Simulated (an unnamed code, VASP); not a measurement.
# InGa3N4 (random wurtzite alloy of GaN and InN): VASP beside the unnamed code

Wanted: the spread between two codes on one cell, functional and k mesh. The cell is taken from a series of runs on this material, whose earlier steps may have relaxed or scaled it; both programs get it as it stands.

Program: the unnamed code. Level of theory: plane waves, with VASP 6.6.1 beside it; single point at PBE. Results are calculated unless marked as measured.

## (1) The structure

The cell holds 72 atoms: 27 Ga, 36 N and 9 In. Cell: a = 9.834 Å, b = 9.834 Å, c = 10.629 Å, α = 90.0°, β = 90.0°, γ = 120.0°. It derives from GaN (wurtzite), repeated 3×3×2. As first built, before any earlier steps moved the atoms: wurtzite GaN, 3 x 3 x 2 conventional cells, 9 of 36 Ga sites given to In at random (x = 0.250), lattice by Vegard's rule (a = 3.278 A, c = 5.314 A); every coordinate displaced by a Gaussian of 0.07 A.

Coordinates:

```cif
data_structure
_symmetry_space_group_name_H-M 'P 1'
_symmetry_Int_Tables_number 1
_cell_length_a 9.8340
_cell_length_b 9.8340
_cell_length_c 10.6290
_cell_angle_alpha 90.000
_cell_angle_beta 90.000
_cell_angle_gamma 120.000
_cell_volume 890.19
loop_
_atom_site_label
_atom_site_type_symbol
_atom_site_fract_x
_atom_site_fract_y
_atom_site_fract_z
_atom_site_occupancy
Ga1 Ga 0.01417 0.00580 0.00564 1
Ga2 Ga 0.98510 0.98519 0.49285 1
Ga3 Ga 0.12816 0.21640 0.75100 1
Ga4 Ga 0.00089 0.33570 0.00311 1
Ga5 Ga 0.11105 0.56028 0.24134 1
Ga6 Ga 0.00520 0.34301 0.50069 1
Ga7 Ga 0.12715 0.56896 0.74222 1
Ga8 Ga 0.99252 0.65752 0.49354 1
Ga9 Ga 0.12299 0.88195 0.74024 1
Ga10 Ga 0.32579 0.99547 0.99127 1
Ga11 Ga 0.33986 0.01632 0.50040 1
Ga12 Ga 0.44737 0.23536 0.76482 1
Ga13 Ga 0.33637 0.33111 0.99719 1
Ga14 Ga 0.43502 0.55694 0.25972 1
Ga15 Ga 0.33333 0.31346 0.49500 1
Ga16 Ga 0.45521 0.55865 0.74943 1
Ga17 Ga 0.43689 0.89516 0.24379 1
Ga18 Ga 0.32480 0.65051 0.50855 1
Ga19 Ga 0.46135 0.89348 0.76610 1
Ga20 Ga 0.66272 0.00065 0.99464 1
Ga21 Ga 0.78376 0.23304 0.25280 1
Ga22 Ga 0.66995 0.00205 0.50310 1
Ga23 Ga 0.78827 0.20860 0.74899 1
Ga24 Ga 0.65788 0.33109 0.99330 1
Ga25 Ga 0.76354 0.54756 0.25261 1
Ga26 Ga 0.66314 0.66096 0.49346 1
Ga27 Ga 0.78168 0.87498 0.74538 1
N28 N 0.12390 0.22763 0.05106 1
N29 N 0.00067 0.99775 0.31040 1
N30 N 0.11999 0.22802 0.55861 1
N31 N 0.99152 0.98895 0.80881 1
N32 N 0.10527 0.54299 0.05733 1
N33 N 0.00622 0.33311 0.31468 1
N34 N 0.10345 0.56368 0.55702 1
N35 N 0.99848 0.33483 0.80994 1
N36 N 0.11612 0.88784 0.05575 1
N37 N 0.99632 0.65848 0.31731 1
N38 N 0.11326 0.89124 0.56157 1
N39 N 0.99216 0.66773 0.81150 1
N40 N 0.43370 0.21977 0.05514 1
N41 N 0.33196 0.99957 0.31428 1
N42 N 0.44468 0.21631 0.56592 1
N43 N 0.34244 0.01676 0.80986 1
N44 N 0.46032 0.55611 0.06386 1
N45 N 0.33173 0.33764 0.30357 1
N46 N 0.44441 0.55795 0.56403 1
N47 N 0.34880 0.33581 0.79983 1
N48 N 0.45221 0.89996 0.06492 1
N49 N 0.34598 0.68556 0.32332 1
N50 N 0.43945 0.87624 0.56621 1
N51 N 0.32676 0.66305 0.81737 1
N52 N 0.78337 0.22586 0.05768 1
N53 N 0.65832 0.00132 0.31113 1
N54 N 0.78622 0.21189 0.56888 1
N55 N 0.67163 0.98379 0.80362 1
N56 N 0.77419 0.55976 0.05473 1
N57 N 0.66834 0.33327 0.30727 1
N58 N 0.77209 0.55467 0.55544 1
N59 N 0.67431 0.34192 0.80947 1
N60 N 0.78704 0.90349 0.06296 1
N61 N 0.65372 0.66748 0.30072 1
N62 N 0.78719 0.89297 0.56373 1
N63 N 0.66526 0.65495 0.81804 1
In64 In 0.11423 0.23283 0.25577 1
In65 In 0.00369 0.67509 0.00732 1
In66 In 0.11219 0.87690 0.24638 1
In67 In 0.45606 0.22563 0.25582 1
In68 In 0.33259 0.65981 0.00557 1
In69 In 0.65664 0.32044 0.49056 1
In70 In 0.77482 0.55957 0.74819 1
In71 In 0.66443 0.67072 0.00391 1
In72 In 0.78223 0.89303 0.25082 1
```

## (2) the unnamed code: relaxation, PBE

The unnamed code runs on its default PAW (the set named soft_2) files.

This run makes the geometry at which the two programs are then compared.

Contents of input.yaml:

```yaml
crystal:
  lattice:
    - [9.834, 0.0, 0.0]
    - [-4.917, 8.51649, 0.0]
    - [0.0, 0.0, 10.629]
  atoms:
    - { symbol: Ga, position: [0.01417, 0.0058, 0.00564] }
    - { symbol: "N", position: [0.1239, 0.22763, 0.05106] }
    - { symbol: In, position: [0.11423, 0.23283, 0.25577] }
    - { symbol: "N", position: [0.00067, 0.99775, 0.3104] }
    - { symbol: Ga, position: [0.98511, 0.9852, 0.49285] }
    - { symbol: "N", position: [0.11999, 0.22802, 0.55861] }
    - { symbol: Ga, position: [0.12816, 0.2164, 0.751] }
    - { symbol: "N", position: [0.99152, 0.98895, 0.80881] }
    - { symbol: Ga, position: [0.00089, 0.3357, 0.00311] }
    - { symbol: "N", position: [0.10527, 0.54299, 0.05733] }
    - { symbol: Ga, position: [0.11105, 0.56028, 0.24134] }
    - { symbol: "N", position: [0.00622, 0.33311, 0.31468] }
    - { symbol: Ga, position: [0.0052, 0.34301, 0.50069] }
    - { symbol: "N", position: [0.10345, 0.56368, 0.55702] }
    - { symbol: Ga, position: [0.12715, 0.56896, 0.74222] }
    - { symbol: "N", position: [0.99848, 0.33483, 0.80994] }
    - { symbol: In, position: [0.00369, 0.67509, 0.00732] }
    - { symbol: "N", position: [0.11612, 0.88784, 0.05575] }
    - { symbol: In, position: [0.11219, 0.8769, 0.24638] }
    - { symbol: "N", position: [0.99632, 0.65848, 0.31731] }
    - { symbol: Ga, position: [0.99252, 0.65752, 0.49354] }
    - { symbol: "N", position: [0.11326, 0.89123, 0.56157] }
    - { symbol: Ga, position: [0.12299, 0.88195, 0.74024] }
    - { symbol: "N", position: [0.99216, 0.66773, 0.8115] }
    - { symbol: Ga, position: [0.32579, 0.99547, 0.99127] }
    - { symbol: "N", position: [0.4337, 0.21977, 0.05514] }
    - { symbol: In, position: [0.45606, 0.22563, 0.25582] }
    - { symbol: "N", position: [0.33196, 0.99957, 0.31428] }
    - { symbol: Ga, position: [0.33986, 0.01632, 0.5004] }
    - { symbol: "N", position: [0.44468, 0.21631, 0.56592] }
    - { symbol: Ga, position: [0.44737, 0.23536, 0.76482] }
    - { symbol: "N", position: [0.34245, 0.01676, 0.80986] }
    - { symbol: Ga, position: [0.33637, 0.33111, 0.99719] }
    - { symbol: "N", position: [0.46032, 0.55611, 0.06386] }
    - { symbol: Ga, position: [0.43502, 0.55694, 0.25972] }
    - { symbol: "N", position: [0.33173, 0.33764, 0.30357] }
    - { symbol: Ga, position: [0.33333, 0.31346, 0.495] }
    - { symbol: "N", position: [0.44441, 0.55795, 0.56403] }
    - { symbol: Ga, position: [0.45521, 0.55865, 0.74943] }
    - { symbol: "N", position: [0.3488, 0.33581, 0.79983] }
    - { symbol: In, position: [0.33259, 0.65981, 0.00557] }
    - { symbol: "N", position: [0.45221, 0.89996, 0.06492] }
    - { symbol: Ga, position: [0.43689, 0.89516, 0.24379] }
    - { symbol: "N", position: [0.34598, 0.68557, 0.32332] }
    - { symbol: Ga, position: [0.3248, 0.65051, 0.50855] }
    - { symbol: "N", position: [0.43945, 0.87624, 0.56621] }
    - { symbol: Ga, position: [0.46135, 0.89348, 0.7661] }
    - { symbol: "N", position: [0.32676, 0.66306, 0.81737] }
    - { symbol: Ga, position: [0.66272, 0.00064, 0.99464] }
    - { symbol: "N", position: [0.78337, 0.22586, 0.05768] }
    - { symbol: Ga, position: [0.78376, 0.23304, 0.2528] }
    - { symbol: "N", position: [0.65832, 0.00131, 0.31113] }
    - { symbol: Ga, position: [0.66995, 0.00205, 0.5031] }
    - { symbol: "N", position: [0.78622, 0.2119, 0.56888] }
    - { symbol: Ga, position: [0.78827, 0.2086, 0.74899] }
    - { symbol: "N", position: [0.67163, 0.98379, 0.80362] }
    - { symbol: Ga, position: [0.65788, 0.33109, 0.9933] }
    - { symbol: "N", position: [0.77419, 0.55976, 0.05473] }
    - { symbol: Ga, position: [0.76354, 0.54756, 0.25261] }
    - { symbol: "N", position: [0.66834, 0.33327, 0.30727] }
    - { symbol: In, position: [0.65664, 0.32044, 0.49056] }
    - { symbol: "N", position: [0.77209, 0.55467, 0.55544] }
    - { symbol: In, position: [0.77482, 0.55957, 0.74819] }
    - { symbol: "N", position: [0.67431, 0.34193, 0.80947] }
    - { symbol: In, position: [0.66443, 0.67072, 0.00391] }
    - { symbol: "N", position: [0.78704, 0.90349, 0.06296] }
    - { symbol: In, position: [0.78223, 0.89303, 0.25082] }
    - { symbol: "N", position: [0.65372, 0.66748, 0.30072] }
    - { symbol: Ga, position: [0.66314, 0.66096, 0.49346] }
    - { symbol: "N", position: [0.78719, 0.89297, 0.56373] }
    - { symbol: Ga, position: [0.78168, 0.87499, 0.74538] }
    - { symbol: "N", position: [0.66526, 0.65495, 0.81804] }
kpoints:
  mp_grid: { grid: [2, 2, 1] }
hamiltonian:
  xc: pbe
scf:
  occupations: { method: fermi_dirac, width: 0.05 }
output:
  forces: true
relax:
  f_tol: 0.05
  max_steps: 47
  cell: {}
```

Run with:

```console
$ dft run input.yaml --threads 4 --pin off --max-ram 8192MiB --backend cpu --events-out ev --progress --plain --runs-dir out
```

Numbers of over 12 decimals in the logs are rounded to 6 here.

The log of the run:

```text
Engine: dft, aarch64-unknown-linux-gnu
Pseudopotentials: kind: paw
Pseudopotential: Ga, paw, valence charge 13, recommended cutoff 420 eV (normal), Ga.paw
Pseudopotential: N, paw, valence charge 5, recommended cutoff 420 eV (normal), N.paw
Pseudopotential: In, paw, valence charge 13, recommended cutoff 420 eV (normal), In.paw
Functional definition: PBE
  parameter kappa = 0.804
  parameter beta = 0.066725
  exchange = pbe_x(kappa = kappa, mu = beta*pi^2/3)
  correlation = pbe_c(beta = beta)
Crystal: 72 atoms, lattice volume = 890.191 Å³
Basis set: ecut = 420 eV, 17459 PW (Γ), exchange–correlation on 144×144×144 points (8 copies of the dense FFT grid, shifted against one another)
Bands: 396, of which v1, the nominal top of the filled ones, is band 324 counted from 1 (323 counted from 0)
Symmetry: 1 space group operations
Space group: P1 (ITA 1), of the structure as read, at distance tolerance 9.6e-5 Å
k-points: 4
Non-local potential: Ga, projectors of the file, l = 0: 2, l = 1: 2, l = 2: 3, l = 3: 1
Non-local potential: N, projectors of the file, l = 0: 2, l = 1: 2, l = 2: 1
Non-local potential: In, projectors of the file, l = 0: 2, l = 1: 2, l = 2: 2, l = 3: 2
PAW form: soft (Blöchl's): semilocal exchange-correlation on the pseudo side does not see the compensation charge
PAW one-centre angular grid: Ga, 590 points (default); XC on 64 Gauss nodes
PAW one-centre angular grid: N, 110 points (default); XC on 64 Gauss nodes
PAW one-centre angular grid: In, 590 points (default); XC on 64 Gauss nodes
Initial density: superposition of atomic densities (neutral atoms: chi_scale 0, normalization atom), corrected by the library's trained network
Initial wavefunctions: pseudopotential atomic-orbital guess
Functional: x = pbe(κ = 0.804, μ = 0.219515), c = pbe(β = 0.066725)
SCF iter   1: F=—  HF=-166351.685001 eV  |F-HF|=—  |Δ(HF+E_count)|=         —  Δρ=1.91e-3  dr2=4.60e-2  ethr=1.77e-3  ⟨swp⟩=6.0  Hψ=5814  notcnv=0
preconditioner: auto → Resta (q_TF=auto, 2.588 Å⁻¹)  ε∞=4.9  [insulator: Δε(μ)=0.883 eV  Ē_g=16.006 eV  σ=0.050 eV  W_gap=1.00  n_scr=242 (ndim 8)  ℏωp=31.7 eV  f_vac=0.009  D(μ)=0.00/eV (n_scr^D=0)  ε∞_Penn≈4.9]
SCF iter   2: F=—  HF=-166351.687989 eV  |F-HF|=—  |Δ(HF+E_count)|=   2.99e-3  Δρ=9.55e-4  dr2=1.43e-2  ethr=7.10e-6  ⟨swp⟩=2.0  Hψ=2703  notcnv=0  defer=181
SCF iter   3: F=—  HF=-166351.688249 eV  |F-HF|=—  |Δ(HF+E_count)|=   2.61e-4  Δρ=2.41e-4  dr2=7.40e-4  ethr=2.20e-6  ⟨swp⟩=3.0  Hψ=2615  notcnv=0  defer=181
SCF iter   4: F=—  HF=-166351.688079 eV  |F-HF|=—  |Δ(HF+E_count)|=   1.71e-4  Δρ=1.17e-4  dr2=1.60e-4  ethr=1.14e-7  ⟨swp⟩=2.0  Hψ=2606  notcnv=0  defer=181
SCF iter   5: F=—  HF=-166351.688018 eV  |F-HF|=—  |Δ(HF+E_count)|=   6.05e-5  Δρ=3.91e-5  dr2=1.92e-5  ethr=2.47e-8  ⟨swp⟩=2.0  Hψ=2606  notcnv=0  defer=181
SCF iter   6: F=—  HF=-166351.688096 eV  |F-HF|=—  |Δ(HF+E_count)|=   7.83e-5  Δρ=1.46e-5  dr2=2.05e-6  ethr=2.96e-9  ⟨swp⟩=2.0  Hψ=2680  notcnv=0  defer=189
SCF iter   7: F=—  HF=-166351.688097 eV  |F-HF|=—  |Δ(HF+E_count)|=   8.95e-7  Δρ=3.87e-6  dr2=1.32e-7  ethr=3.17e-10  ⟨swp⟩=2.0  Hψ=2579  notcnv=0  defer=189
SCF iter   8: F=-166351.688097 eV  HF=-166351.688097 eV  |F-HF|=7.51e-8  |Δ(HF+E_count)|=   8.61e-8  Δρ=2.18e-6  dr2=2.80e-8  ethr=1.54e-11  ⟨swp⟩=4.0  Hψ=5129  notcnv=0
SCF 1 converged in 8 iterations: F = -166351.688097 eV  dr2 = 2.80e-8
  greatest PAW one-centre occupation: 0.996 electrons in one spin orbital (limit 2), on the Ga atom at site 32 (counted from 0), in its partial waves of l = 2
relax step   1: F+E_penalty+E_count = -166351.68809739 eV  Δ(F+E_penalty+E_count) = +0.000e0 eV  max|allowed force component| = 5.341e0 eV/Å  Δτ_max = 0.0000 Å  P = +10.351 GPa  Ω = 890.191 Å³  (8 SCF iters, dr2 threshold 1.00e-7 eV, accepted)
Crystal: 72 atoms, lattice volume = 920.318 Å³
Basis set: ecut = 420 eV, 18037 PW (Γ), exchange–correlation on 144×144×144 points (8 copies of the dense FFT grid, shifted against one another)
Initial density: handed on by an earlier stage of this run
Initial wavefunctions: those handed on with the density
iter 1 solved again at ethr=3.53e-4 eV; its pass at ethr=3.10e-3 eV (dr2=2.29e0 eV) is discarded
SCF iter   1: F=—  HF=-166363.838402 eV  |F-HF|=—  |Δ(HF+E_count)|=         —  Δρ=2.07e-2  dr2=2.29e0  ethr=3.53e-4  ⟨swp⟩=4.8  Hψ=7467  notcnv=0
preconditioner: auto → Resta (q_TF=auto, 2.573 Å⁻¹)  ε∞=4.8  [insulator: Δε(μ)=0.897 eV  Ē_g=15.890 eV  σ=0.050 eV  W_gap=1.00  n_scr=242 (ndim 8)  ℏωp=31.2 eV  f_vac=0.016  D(μ)=0.00/eV (n_scr^D=0)  ε∞_Penn≈4.8]
SCF iter   2: F=—  HF=-166363.341644 eV  |F-HF|=—  |Δ(HF+E_count)|=   4.97e-1  Δρ=9.51e-3  dr2=4.49e-1  ethr=3.53e-4  ⟨swp⟩=5.2  Hψ=2307  notcnv=0
SCF iter   3: F=—  HF=-166363.268484 eV  |F-HF|=—  |Δ(HF+E_count)|=   7.32e-2  Δρ=3.43e-3  dr2=8.60e-2  ethr=6.93e-5  ⟨swp⟩=2.8  Hψ=3122  notcnv=0  defer=66
[...]
atom  32  N     -0.00039560     0.00031679     0.00014424
  atom  33  Ga     0.00028587    -0.00077311    -0.00093943
  atom  34  N     -0.00072802     0.00046356     0.00095274
  atom  35  Ga     0.00025134     0.00037844    -0.00051591
  atom  36  N     -0.00021822     0.00003678     0.00025368
  atom  37  Ga    -0.00023081     0.00022506     0.00069471
  atom  38  N     -0.00024397     0.00012763    -0.00118382
  atom  39  Ga    -0.00034868    -0.00081671     0.00018481
  atom  40  N     -0.00054070    -0.00032365     0.00033889
  atom  41  In     0.00026100    -0.00047256    -0.00085632
  atom  42  N     -0.00001167    -0.00033874     0.00087541
  atom  43  Ga     0.00051517    -0.00093691    -0.00087007
  atom  44  N      0.00026206    -0.00011421    -0.00044412
  atom  45  Ga    -0.00013370     0.00036201     0.00043584
  atom  46  N      0.00029849    -0.00040132    -0.00060310
  atom  47  Ga     0.00006199    -0.00004374     0.00034141
  atom  48  N      0.00008772     0.00027029    -0.00041772
  atom  49  Ga    -0.00061835     0.00067917    -0.00059257
  atom  50  N     -0.00019311    -0.00022272     0.00115983
  atom  51  Ga     0.00037146     0.00036691    -0.00105129
  atom  52  N      0.00051627     0.00003316    -0.00001322
  atom  53  Ga    -0.00029792    -0.00028939     0.00033974
  atom  54  N     -0.00038638     0.00025959    -0.00046133
  atom  55  Ga     0.00090389     0.00045447     0.00049620
[...]
atom  65  In     0.00010364    -0.00009780    -0.00146906
  atom  66  N     -0.00044499    -0.00087818     0.00044983
  atom  67  In    -0.00028331     0.00038498    -0.00070313
  atom  68  N      0.00032483     0.00019102     0.00017560
  atom  69  Ga    -0.00036300    -0.00005856     0.00056946
  atom  70  N     -0.00020921     0.00004594    -0.00029611
  atom  71  Ga     0.00070024     0.00051169     0.00041631
  atom  72  N      0.00058935    -0.00001667     0.00091561
  max |Σ_I F_I| component: 8.12e-6 eV/Å
--- Stress (GPa, compression-positive) ---
        0.009098       0.001073      -0.000170
        0.001073       0.006938      -0.000457
       -0.000170      -0.000457       0.009706
  P = ⅓ Tr σ = 0.0086 GPa (0.086 kbar)
--- Relaxed structure (5 steps of the walk, 5 accepted, 2 SCFs on fresh bases) ---
  F+E_penalty+E_count = -166365.52159301 eV   max|allowed force component| = 1.746e-3 eV/Å   (the final SCF, on the basis selected at the relaxed cell)
  cell:  # Å, volume = 917.5625 Å³
    - [9.911527, -0.00403768, -0.00363253]
    - [-4.959260, 8.599872, -0.011139]
    - [-0.00392619, -0.016169, 10.767285]
  atoms:
    - { symbol: Ga, position: [0.00451465, 0.00602231, -0.012317] }
    - { symbol: N, position: [0.112835, 0.222137, 0.045068] }
    - { symbol: In, position: [0.112182, 0.227305, 0.246927] }
    - { symbol: N, position: [0.00328168, 1.002811, 0.328790] }
    - { symbol: Ga, position: [1.002069, 1.001312, 0.508696] }
    - { symbol: N, position: [0.112192, 0.223943, 0.564923] }
    - { symbol: Ga, position: [0.112818, 0.224473, 0.749207] }
    - { symbol: N, position: [1.001264, 0.999765, 0.802710] }
    - { symbol: Ga, position: [-0.000907935, 0.329987, -0.00361946] }
    - { symbol: N, position: [0.104536, 0.536098, 0.074370] }
    - { symbol: Ga, position: [0.109762, 0.550514, 0.257090] }
    - { symbol: N, position: [-0.00851894, 0.337244, 0.320054] }
    - { symbol: Ga, position: [0.00131737, 0.331592, 0.503207] }
    - { symbol: N, position: [0.113134, 0.554930, 0.557757] }
    - { symbol: Ga, position: [0.116054, 0.555224, 0.742190] }
    - { symbol: N, position: [1.002639, 0.336198, 0.810429] }
    - { symbol: In, position: [0.00441715, 0.665287, -0.000290731] }
    - { symbol: N, position: [0.121510, 0.907557, 0.050896] }
    - { symbol: In, position: [0.114027, 0.887292, 0.251416] }
    - { symbol: N, position: [0.994984, 0.652475, 0.314280] }
    - { symbol: Ga, position: [1.004299, 0.668350, 0.498322] }
    - { symbol: N, position: [0.112908, 0.887863, 0.560812] }
    - { symbol: Ga, position: [0.116979, 0.891350, 0.745238] }
    - { symbol: N, position: [1.019588, 0.674352, 0.800814] }
    - { symbol: Ga, position: [0.338520, 1.004207, 0.992246] }
    - { symbol: N, position: [0.444124, 0.221774, 0.044435] }
    - { symbol: In, position: [0.445342, 0.222307, 0.245138] }
    - { symbol: N, position: [0.343721, 0.994300, 0.324209] }
    - { symbol: Ga, position: [0.333545, -0.00310251, 0.505746] }
    - { symbol: N, position: [0.430212, 0.214245, 0.568247] }
    - { symbol: Ga, position: [0.441674, 0.218175, 0.752041] }
    - { symbol: N, position: [0.335472, -0.00203012, 0.807690] }
    - { symbol: Ga, position: [0.333040, 0.331073, 0.992262] }
    - { symbol: N, position: [0.434655, 0.535434, 0.073956] }
    - { symbol: Ga, position: [0.443230, 0.553206, 0.257021] }
    - { symbol: N, position: [0.340261, 0.345146, 0.325120] }
    - { symbol: Ga, position: [0.331539, 0.333298, 0.506286] }
    - { symbol: N, position: [0.445680, 0.556587, 0.558744] }
    - { symbol: Ga, position: [0.442774, 0.556485, 0.742196] }
    - { symbol: N, position: [0.335992, 0.336639, 0.807235] }
    - { symbol: In, position: [0.334835, 0.666334, 0.000911218] }
    - { symbol: N, position: [0.454103, 0.905790, 0.066598] }
    - { symbol: Ga, position: [0.448039, 0.891111, 0.254156] }
    - { symbol: N, position: [0.335787, 0.668464, 0.312156] }
    - { symbol: Ga, position: [0.335538, 0.667716, 0.499054] }
    - { symbol: N, position: [0.446897, 0.888353, 0.562419] }
    - { symbol: Ga, position: [0.446973, 0.889080, 0.746509] }
    - { symbol: N, position: [0.334870, 0.666935, 0.798892] }
    - { symbol: Ga, position: [0.670192, 0.00628993, 0.996809] }
[...]
- { symbol: Ga, position: [0.780667, 0.224212, 0.247317] }
[...]
- { symbol: Ga, position: [0.667976, 0.000132469, 0.502645] }
[...]
- { symbol: Ga, position: [0.780235, 0.217778, 0.752480] }
[...]
- { symbol: Ga, position: [0.666482, 0.326125, 0.998577] }
    - { symbol: N, position: [0.771017, 0.538517, 0.067246] }
    - { symbol: Ga, position: [0.778635, 0.550143, 0.251827] }
    - { symbol: N, position: [0.680377, 0.336535, 0.302512] }
    - { symbol: In, position: [0.667245, 0.328851, 0.500083] }
    - { symbol: N, position: [0.786535, 0.570494, 0.549832] }
    - { symbol: In, position: [0.779068, 0.555388, 0.747157] }
    - { symbol: N, position: [0.661457, 0.317583, 0.813063] }
    - { symbol: In, position: [0.664535, 0.665511, 0.000275914] }
    - { symbol: N, position: [0.789616, 0.907369, 0.051888] }
    - { symbol: In, position: [0.776028, 0.890073, 0.252372] }
    - { symbol: N, position: [0.661461, 0.652177, 0.313364] }
    - { symbol: Ga, position: [0.667004, 0.668439, 0.498034] }
    - { symbol: N, position: [0.777095, 0.888702, 0.559692] }
    - { symbol: Ga, position: [0.776960, 0.892090, 0.745400] }
    - { symbol: N, position: [0.658432, 0.674982, 0.801140] }
```

Run time: 7.8 min. Hardware: 4 threads of Arm Neoverse N1, shared host.

Reading the cycles: dr2 is the Hartree energy of the density residual (eV), the measure of convergence; HF is the Harris–Foulkes estimate of the energy, which meets the free energy F at convergence.

(Continued in part 2 of 2.)

[Lines on the potential files, build, host, timing and source positions are cut from VASP's logs without a mark.]

[Logs are printed without paths, hosts, clocks, repeated set-up lines and the standing remarks that a program may print on its own settings, such as how far it seeks lower states.]

[Hosts, paths, dates, database ids (printed as entryN), source tags and the programs' standing remarks are cut or masked in the printed files.]
